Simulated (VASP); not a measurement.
Input:

```
TaC
1.0
    0.00000     2.18836     2.18836
    2.18836     0.00000     2.18836
    2.18836     2.18836     0.00000
Ta C
1 1
Direct
  0.00000   0.00000   0.00000
  0.50000   0.50000   0.50000
```

Method: LDA (Ceperley-Alder, Perdew-Zunger), VASP's LDA PAW potentials (set 64) (plane waves; VASP). Numerical set-up: 520 eV cut-off, 14×14×14 Γ-centred mesh, first-order Methfessel-Paxton smearing of 0.10 eV, potentials Ta_pv C.

Question: Give the stress tensor in GPa (positive for a compressed cell).

Answer: 
```
11.62   0.00   0.00
 0.00  11.62   0.00
 0.00   0.00  11.62
```
The pressure is its mean diagonal, 11.62 GPa.

The compound is TaC in the rock salt structure. This cell is one point of a volume scan, at 0.97 of the reference volume. The electron count is odd and the run is not spin-polarised, which forces a metal.
